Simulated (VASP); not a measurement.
Level of theory: PBE GGA, VASP's PBE PAW potentials (set 64) (plane waves; VASP 6.6.1).

VASP ran on this input.

**POSCAR**
```
Li53
1
   10.3114299576    -0.0000000000     0.0000000000
   -0.0000000000    10.3114299576     0.0000000000
   -0.0000000000     0.0000000000    10.3114299576
Li
53
Direct
 -0.0028060000   0.0000110000  -0.0000240000
  0.3312350000  -0.0020510000  -0.0016130000
  0.6662000000  -0.0014440000  -0.0023840000
 -0.0008850000   0.3314240000   0.0021690000
  0.0025840000  -0.0026430000   0.3344740000
  0.1670840000   0.1689480000   0.1676230000
  0.3336070000   0.3344930000  -0.0006510000
  0.3344480000   0.0018620000   0.3331370000
  0.5025240000   0.1684070000   0.1694370000
  0.6647730000   0.3334540000   0.0025530000
  0.6675240000   0.0020680000   0.3360320000
  0.8315310000   0.1651950000   0.1688060000
  0.0023280000   0.6681470000  -0.0008770000
 -0.0002090000   0.3339670000   0.3333120000
  0.1665400000   0.4996310000   0.1687890000
  0.3315420000   0.6677420000   0.0011660000
  0.0024370000  -0.0026390000   0.6675100000
  0.1674580000   0.1664470000   0.4974390000
  0.4973560000   0.4981060000   0.5016880000
  0.4980670000   0.4979300000   0.1658240000
  0.6665780000   0.6678000000   0.0017260000
  0.3319970000   0.0023470000   0.6639320000
  0.4992840000   0.1649450000   0.4990990000
  0.6663460000   0.3333230000   0.3328420000
  0.8316960000   0.4983760000   0.1651330000
  0.6679790000  -0.0004820000   0.6671470000
  0.8333010000   0.1662660000   0.5013450000
  0.0003220000   0.6655360000   0.3360310000
  0.1650900000   0.8312630000   0.1673250000
 -0.0000460000   0.3315180000   0.6644280000
  0.1668930000   0.4987930000   0.4977250000
  0.3332790000   0.6674240000   0.3306860000
  0.5000010000   0.8309470000   0.1683360000
  0.1681450000   0.1653040000   0.8310460000
  0.3357240000   0.3334330000   0.6645670000
  0.6644460000   0.6686240000   0.3335970000
  0.8319640000   0.8337680000   0.1656000000
  0.5016710000   0.1666270000   0.8359990000
  0.6667830000   0.3356430000   0.6652330000
  0.8334560000   0.5000330000   0.5017940000
  0.8308870000   0.1685930000   0.8350770000
 -0.0005370000   0.6640100000   0.6681980000
  0.1676920000   0.8357340000   0.5003450000
  0.1693470000   0.4989020000   0.8324100000
  0.3346560000   0.6678210000   0.6679580000
  0.5022580000   0.8345750000   0.5010440000
  0.5019660000   0.5008320000   0.8322030000
  0.6685510000   0.6652040000   0.6678340000
  0.8335390000   0.8326500000   0.4981580000
  0.8355440000   0.4975940000   0.8350730000
  0.1677180000   0.8331160000   0.8342730000
  0.4987550000   0.8354050000   0.8314910000
  0.8337900000   0.8331250000   0.8343260000
```

### KPOINTS
```
Automatic mesh
0
Monkhorst-Pack
2 2 2
0 0 0
```

### INCAR
```
ALGO  =  Fast
EDIFF  =  1E-5
EDIFFG  =  -0.03
ENCUT  =  400
GGA  =  PE
IBRION  =  2
ISIF  =  2
ISMEAR  =  1
ISYM  =  0
LASPH  =  T
LCHARG  =  F
LREAL  =  Auto
LWAVE  =  F
NELM  =  100
NELMIN  =  4
NSW  =  60
PREC  =  Normal
SIGMA  =  0.1
SYSTEM  =  Li53
```

POTCAR, in this order: Li (PBE.64 set). Program: vasp_std.

The resulting files:

OSZICAR:
```
...
DAV:   3    -0.998155584301E+02   -0.33402E+01   -0.31186E+01   552   0.123E+01
DAV:   4    -0.999145553141E+02   -0.98997E-01   -0.97692E-01   512   0.234E+00
DAV:   5    -0.999166261476E+02   -0.20708E-02   -0.20701E-02   504   0.364E-01    0.172E+00
RMM:   6    -0.994866395172E+02    0.42999E+00   -0.45060E-01   424   0.705E-01    0.883E-01
RMM:   7    -0.994260094858E+02    0.60630E-01   -0.90502E-02   424   0.528E-01    0.534E-01
RMM:   8    -0.994031341906E+02    0.22875E-01   -0.55349E-02   424   0.352E-01    0.206E-01
RMM:   9    -0.994015516041E+02    0.15826E-02   -0.84111E-03   429   0.204E-01    0.643E-02
RMM:  10    -0.994016647051E+02   -0.11310E-03   -0.25297E-03   446   0.117E-01    0.297E-02
RMM:  11    -0.994016843735E+02   -0.19668E-04   -0.55398E-04   437   0.563E-02    0.846E-03
RMM:  12    -0.994016977044E+02   -0.13331E-04   -0.15768E-04   421   0.323E-02    0.410E-03
RMM:  13    -0.994016994684E+02   -0.17639E-05   -0.27001E-05   319   0.137E-02
   1 F= -.99401699E+02 E0= -.99398121E+02  d E =-.994017E+02
       N       E                     dE             d eps       ncg     rms          rms(c)
DAV:   1    -0.994108788768E+02   -0.91812E-02   -0.11943E-02   528   0.268E-01    0.320E-02
RMM:   2    -0.994107842582E+02    0.94619E-04   -0.49531E-04   424   0.556E-02    0.124E-02
RMM:   3    -0.994107742262E+02    0.10032E-04   -0.12432E-04   424   0.319E-02    0.376E-03
RMM:   4    -0.994107748569E+02   -0.63068E-06   -0.23180E-05   349   0.140E-02
   2 F= -.99410775E+02 E0= -.99407172E+02  d E =-.907539E-02
       N       E                     dE             d eps       ncg     rms          rms(c)
DAV:   1    -0.994351687489E+02   -0.24395E-01   -0.10783E-01   464   0.803E-01    0.963E-02
RMM:   2    -0.994343122447E+02    0.85650E-03   -0.44716E-03   424   0.168E-01    0.372E-02
RMM:   3    -0.994342237472E+02    0.88498E-04   -0.11309E-03   424   0.965E-02    0.113E-02
RMM:   4    -0.994342296781E+02   -0.59309E-05   -0.20472E-04   426   0.424E-02    0.479E-03
RMM:   5    -0.994342350424E+02   -0.53644E-05   -0.65262E-05   420   0.271E-02
   3 F= -.99434235E+02 E0= -.99430574E+02  d E =-.325356E-01
       N       E                     dE             d eps       ncg     rms          rms(c)
DAV:   1    -0.994676975210E+02   -0.33468E-01   -0.43484E-01   424   0.161E+00    0.193E-01
RMM:   2    -0.994642660376E+02    0.34315E-02   -0.17863E-02   424   0.335E-01    0.746E-02
RMM:   3    -0.994639066984E+02    0.35934E-03   -0.45505E-03   424   0.193E-01    0.224E-02
RMM:   4    -0.994639309893E+02   -0.24291E-04   -0.80880E-04   425   0.848E-02    0.955E-03
RMM:   5    -0.994639523993E+02   -0.21410E-04   -0.26122E-04   431   0.544E-02    0.488E-03
RMM:   6    -0.994639604086E+02   -0.80094E-05   -0.82786E-05   432   0.267E-02
   4 F= -.99463960E+02 E0= -.99460261E+02  d E =-.622609E-01
       N       E                     dE             d eps       ncg     rms          rms(c)
DAV:   1    -0.994673595774E+02   -0.34072E-02   -0.17338E+00   424   0.322E+00    0.385E-01
RMM:   2    -0.994535751624E+02    0.13784E-01   -0.70699E-02   424   0.667E-01    0.150E-01
RMM:   3    -0.994520791459E+02    0.14960E-02   -0.18246E-02   424   0.384E-01    0.447E-02
RMM:   4    -0.994521675098E+02   -0.88364E-04   -0.31663E-03   425   0.168E-01    0.196E-02
RMM:   5    -0.994522478350E+02   -0.80325E-04   -0.10305E-03   427   0.108E-01    0.949E-03
RMM:   6    -0.994522823267E+02   -0.34492E-04   -0.35697E-04   518   0.541E-02    0.623E-03
RMM:   7    -0.994522847977E+02   -0.24710E-05   -0.26117E-05   326   0.115E-02
   5 F= -.99452285E+02 E0= -.99448794E+02  d E =-.505853E-01
       N       E                     dE             d eps       ncg     rms          rms(c)
DAV:   1    -0.994767737461E+02   -0.24491E-01   -0.68799E-01   424   0.202E+00    0.242E-01
RMM:   2    -0.994712925958E+02    0.54812E-02   -0.27860E-02   424   0.419E-01    0.939E-02
RMM:   3    -0.994707081857E+02    0.58441E-03   -0.71512E-03   424   0.241E-01    0.279E-02
RMM:   4    -0.994707437782E+02   -0.35593E-04   -0.12682E-03   425   0.106E-01    0.117E-02
RMM:   5    -0.994707766870E+02   -0.32909E-04   -0.40821E-04   430   0.680E-02    0.588E-03
RMM:   6    -0.994707899345E+02   -0.13247E-04   -0.13764E-04   491   0.336E-02    0.357E-03
RMM:   7    -0.994707909955E+02   -0.10609E-05   -0.10712E-05   317   0.789E-03
   6 F= -.99470791E+02 E0= -.99467128E+02  d E =-.690915E-01
       N       E                     dE             d eps       ncg     rms          rms(c)
DAV:   1    -0.994819438498E+02   -0.11154E-01   -0.62811E-02   424   0.628E-01    0.443E-02
RMM:   2    -0.994818592996E+02    0.84550E-04   -0.16166E-03   424   0.106E-01    0.195E-02
RMM:   3    -0.994818554250E+02    0.38746E-05   -0.31619E-04   428   0.566E-02    0.981E-03
RMM:   4    -0.994818539400E+02    0.14849E-05   -0.90280E-05   423   0.265E-02
   7 F= -.99481854E+02 E0= -.99478214E+02  d E =-.110629E-01
       N       E                     dE             d eps       ncg     rms          rms(c)
DAV:   1    -0.995061224060E+02   -0.24267E-01   -0.56919E-01   424   0.189E+00    0.135E-01
RMM:   2    -0.995053606992E+02    0.76171E-03   -0.15075E-02   424   0.320E-01    0.595E-02
RMM:   3    -0.995053282595E+02    0.32440E-04   -0.29374E-03   428   0.172E-01    0.300E-02
RMM:   4    -0.995053170187E+02    0.11241E-04   -0.83276E-04   428   0.805E-02    0.107E-02
RMM:   5    -0.995053416901E+02   -0.24671E-04   -0.25684E-04   437   0.513E-02    0.568E-03
RMM:   6    -0.995053483099E+02   -0.66198E-05   -0.65118E-05   404   0.224E-02
   8 F= -.99505348E+02 E0= -.99501840E+02  d E =-.345573E-01
       N       E                     dE             d eps       ncg     rms          rms(c)
DAV:   1    -0.995067147866E+02   -0.13731E-02   -0.22970E+00   424   0.378E+00    0.278E-01
RMM:   2    -0.995031632804E+02    0.35515E-02   -0.62871E-02   424   0.642E-01    0.122E-01
RMM:   3    -0.995029094145E+02    0.25387E-03   -0.12200E-02   424   0.346E-01    0.596E-02
RMM:   4    -0.995028452664E+02    0.64148E-04   -0.34082E-03   432   0.162E-01    0.209E-02
RMM:   5    -0.995029409753E+02   -0.95709E-04   -0.10233E-03   431   0.103E-01    0.109E-02
RMM:   6    -0.995029707036E+02   -0.29728E-04   -0.29515E-04   489   0.475E-02    0.568E-03
RMM:   7    -0.995029735691E+02   -0.28655E-05   -0.35447E-05   347   0.154E-02
   9 F= -.99502974E+02 E0= -.99499970E+02  d E =-.321826E-01
       N       E                     dE             d eps       ncg     rms          rms(c)
DAV:   1    -0.995141983471E+02   -0.11228E-01   -0.71065E-01   424   0.211E+00    0.155E-01
RMM:   2    -0.995130799818E+02    0.11184E-02   -0.19253E-02   424   0.360E-01    0.686E-02
RMM:   3    -0.995129864994E+02    0.93482E-04   -0.39407E-03   424   0.197E-01    0.326E-02
RMM:   4    -0.995129725635E+02    0.13936E-04   -0.10976E-03   432   0.925E-02    0.115E-02
RMM:   5    -0.995130041310E+02   -0.31568E-04   -0.33872E-04   438   0.588E-02    0.620E-03
RMM:   6    -0.995130136511E+02   -0.95201E-05   -0.93154E-05   425   0.257E-02
  10 F= -.99513014E+02 E0= -.99509697E+02  d E =-.422227E-01
       N       E                     dE             d eps       ncg     rms          rms(c)
DAV:   1    -0.995219647869E+02   -0.89607E-02   -0.12884E-01   424   0.873E-01    0.117E-01
RMM:   2    -0.995203338126E+02    0.16310E-02   -0.74962E-03   424   0.200E-01    0.425E-02
RMM:   3    -0.995202465012E+02    0.87311E-04   -0.12778E-03   424   0.110E-01    0.192E-02
RMM:   4    -0.995202373061E+02    0.91951E-05   -0.39201E-04   424   0.543E-02    0.634E-03
RMM:   5    -0.995202447938E+02   -0.74877E-05   -0.10001E-04   428   0.323E-02    0.273E-03
RMM:   6    -0.995202476285E+02   -0.28347E-05   -0.30583E-05   357   0.164E-02
  11 F= -.99520248E+02 E0= -.99517090E+02  d E =-.723398E-02
```

**OUTCAR**
```
------------------------ aborting loop because EDIFF is reached ----------------------------------------
  FORCE on cell =-STRESS in cart. coord.  units (eV):
  Direction    XX          YY          ZZ          XY          YZ          ZX
  --------------------------------------------------------------------------------------
  Total       -0.2247703     -0.2287502     -0.2087880     -0.0060928     -0.0038033     -0.0026149
  in kB       -0.3284678     -0.3342838     -0.3051121     -0.0089036     -0.0055579     -0.0038213
  external PRESSURE =      -0.3226212 kB  Pullay stress =       0.0000000 kB
  volume of cell :     1096.37
      direct lattice vectors                 reciprocal lattice vectors
    10.311429958  0.000000000  0.000000000     0.096979760  0.000000000  0.000000000
     0.000000000 10.311429958  0.000000000     0.000000000  0.096979760  0.000000000
     0.000000000  0.000000000 10.311429958     0.000000000  0.000000000  0.096979760
 POSITION                                       TOTAL-FORCE (eV/Angst)
 -----------------------------------------------------------------------------------
      0.01803      0.01947      0.01978         0.006576      0.010517      0.012435
      3.43398      0.00965      0.00113         0.003913      0.004018      0.017140
      6.86326      0.01998      0.02153        -0.011445     -0.001606      0.002444
      0.00269      3.43349      0.00634         0.010071      0.003668      0.012392
     10.31101      0.00579      3.43941         0.009482      0.003279     -0.000622
      1.80946      1.80745      1.82161         0.009644      0.009916      0.000607
      3.44124      3.42712     10.18660        -0.000639      0.001269      0.006277
      3.44293     10.17583      3.44590        -0.001834      0.007736     -0.005454
      5.06589      1.80562      1.81750        -0.005372      0.006908      0.007348
      6.87436      3.43529      0.00472        -0.016883      0.003643      0.009896
      6.87709     10.29767      3.43796        -0.010647      0.019043      0.004092
      8.58668      1.69621      1.69426         0.001924     -0.004504      0.006868
      0.02215      6.84992      0.02109         0.011883     -0.006408      0.002449
     10.17385      3.43910      3.43428         0.007964      0.001563      0.001250
      1.81674      5.05930      1.81356         0.003044     -0.007083      0.005633
      3.43977      6.87247      0.00307        -0.005527     -0.012518      0.010772
      0.01526      0.02335      6.85499         0.010836      0.005598     -0.006786
      1.81739      1.81525      5.05469        -0.000286      0.003837     -0.001808
      5.06571      5.07201      5.06881        -0.007113     -0.012763     -0.006839
      5.05808      5.05964      1.82076        -0.004150     -0.004882      0.001485
      6.84836      6.85580      0.01192        -0.002870     -0.012856      0.012601
      3.43876      0.00455      6.87234        -0.004457      0.009975     -0.014185
      5.07397      1.80774      5.06400        -0.006891      0.006256     -0.006606
      7.00194      3.44181      3.43984        -0.002572      0.000438     -0.000455
      8.59100      5.18590      1.69342        -0.003697     -0.003569     -0.000760
      6.86021      0.01443      6.86013        -0.003057      0.006894     -0.007202
      8.58988      1.69340      5.17717        -0.002190      0.003166      0.002502
      0.00664      6.86912      3.43923         0.010240     -0.011957     -0.000989
      1.69213      8.59606      1.69248         0.005640      0.000432      0.004532
      0.00282      3.43964      6.87257         0.013512     -0.006984     -0.013734
      1.81246      5.05411      5.06008         0.011990     -0.000110     -0.007698
      3.43646      7.01177      3.43703        -0.000575     -0.012493      0.002319
      5.18410      8.59207      1.69064        -0.005294      0.001524      0.001981
      1.69117      1.69398      8.59477         0.004348      0.003628     -0.005038
      3.43967      3.43114      7.00118         0.001004     -0.001648     -0.002745
      6.87549      6.87253      3.43935        -0.014571     -0.011239     -0.000554
      8.59795      8.58159      1.69899        -0.000263      0.006291     -0.000854
      5.18203      1.68802      8.59264         0.002490      0.004401      0.000288
      6.87311      3.43731      6.87794        -0.009589     -0.002161     -0.015089
      8.59412      5.18179      5.18781        -0.004601     -0.000983     -0.008085
      8.59834      1.69866      8.59694        -0.005089      0.008142     -0.004330
      0.02633      6.84856      6.85812         0.007700     -0.004526     -0.003113
      1.68892      8.59089      5.18336         0.006174      0.001548      0.000538
      1.69839      5.17374      8.59770         0.001805     -0.004420     -0.000198
      3.43744      6.86287      6.87617        -0.006789     -0.002056     -0.012297
      5.18182      8.58637      5.18583        -0.001107      0.000616     -0.000207
      5.17583      5.17082      8.59259         0.001238      0.003930      0.002288
      6.85458      6.85388      6.86022        -0.005719     -0.005940     -0.001867
      8.59731      8.58656      5.18390         0.001429     -0.001236     -0.005395
      8.59449      5.17596      8.58901         0.002005     -0.005986      0.010305
      1.69895      8.59865      8.59228         0.002604     -0.005315      0.001047
      5.17311      8.59299      8.59525        -0.005443      0.003719     -0.002298
      8.59878      8.58726      8.59881         0.001154      0.001285     -0.004283
 -----------------------------------------------------------------------------------
    total drift:                               -0.005012     -0.005175      0.000647
  FREE ENERGIE OF THE ION-ELECTRON SYSTEM (eV)
  ---------------------------------------------------
  free  energy   TOTEN  =       -99.5202476285 eV

  energy  without entropy=      -99.5107756077  energy(sigma->0) =      -99.51709029

 reached required accuracy - stopping structural energy minimisation
```
(Selected blocks of OUTCAR.)

**CONTCAR**
```
Li53
   1.00000000000000
    10.3114299575999997    0.0000000000000000    0.0000000000000000
     0.0000000000000000   10.3114299575999997    0.0000000000000000
     0.0000000000000000    0.0000000000000000   10.3114299575999997
  Li
    53
Direct
     0.0017488824806572    0.0018879937896019    0.0019179690293149
     0.3330263157312692    0.0009362300410356    0.0001094745892156
     0.6655970640708232    0.0019374206056976    0.0020881772086723
     0.0002611444529033    0.3329788816327487    0.0006151563843750
     0.9999589950451311    0.0005619515217237    0.3335532239204307
     0.1754807001648514    0.1752863191529105    0.1766595468252407
     0.3337306472785058    0.3323613439618747    0.9878939122639753
     0.3338944304573758    0.9868497846225289    0.3341829126003658
     0.4912886627258706    0.1751090232080162    0.1762611782281871
     0.6666739474706200    0.3331537607791092    0.0004578466984404
     0.6669385531003057    0.9986653057845239    0.3334124078756427
     0.8327345988277705    0.1644983699332986    0.1643086073262741
     0.0021484638964396    0.6643035554155403    0.0020449446615258
     0.9866579432140112    0.3335231424160676    0.3330555849128001
     0.1761872974077521    0.4906498900206343    0.1758783516249562
     0.3335882170296772    0.6664900400483944    0.0002981675170239
     0.0014800243992327    0.0022647235068196    0.6647949282852409
     0.1762501973121799    0.1760429270518561    0.4902026045236768
     0.4912717583861606    0.4918826579658021    0.4915724380103347
     0.4905315090836311    0.4906829790579315    0.1765765566427593
     0.6641519848343248    0.6648736492552987    0.0011563647073092
     0.3334898341467823    0.0004408485458854    0.6664782815353401
     0.4920728120757295    0.1753141736051992    0.4911059002533874
     0.6790462682123880    0.3337857385240502    0.3335949491046369
     0.8331529034644317    0.5029272310429501    0.1642278396775269
     0.6653012437838601    0.0013993841981766    0.6652937389729001
     0.8330445837731975    0.1642256140163630    0.5020807885096501
     0.0006441803535484    0.6661657127497821    0.3335356532439320
     0.1641022510125343    0.8336437093138779    0.1641360543923119
     0.0002739555697873    0.3335754476323309    0.6665003574950840
     0.1757723515370402    0.4901465545892599    0.4907256963557695
     0.3332666140854339    0.6800001178705914    0.3333224512983907
     0.5027532114128558    0.8332571395611648    0.1639573867408989
     0.1640094943769686    0.1642821409293852    0.8335189607161179
     0.3335785403879435    0.3327508006045896    0.6789731867253969
     0.6667837919296814    0.6664964544080683    0.3335476126623327
     0.8338270526084428    0.8322409597241537    0.1647672480904238
     0.5025519934593878    0.1637036269033430    0.8333122148256574
     0.6665524991726288    0.3333493644953269    0.6670211997473433
     0.8334557117215793    0.5025285120419936    0.5031123473856901
     0.8338647892593505    0.1647352201039297    0.8337294045598788
     0.0025531485639616    0.6641718165636894    0.6650983501317655
     0.1637909204783797    0.8331426754118225    0.5026807613065827
     0.1647091903778619    0.5017480129964057    0.8338023981053000
     0.3333620768120000    0.6655591637443065    0.6668494827203145
     0.5025317269366802    0.8327036462470039    0.5029207157178267
     0.5019511243844541    0.5014652303737446    0.8333072480923991
     0.6647550600679067    0.6646880446293626    0.6653023796612300
     0.8337652642743559    0.8327220586541983    0.5027337728562900
     0.8334918142558330    0.5019635076066824    0.8329605885083338
     0.1647635064634229    0.8338947977027842    0.8332774727114727
     0.5016865946472928    0.8333457598308752    0.8335653607232650
     0.8339071530248070    0.8327905856073052    0.8339108433367766
```

At this cut-off the stress carries a Pulay error, which pulls relaxed volumes low.

The cell is a supercell with a defect, built from Li (bcc): Li into a Li vacancy. The run is not spin-polarised, so no state with unpaired spins was tried.
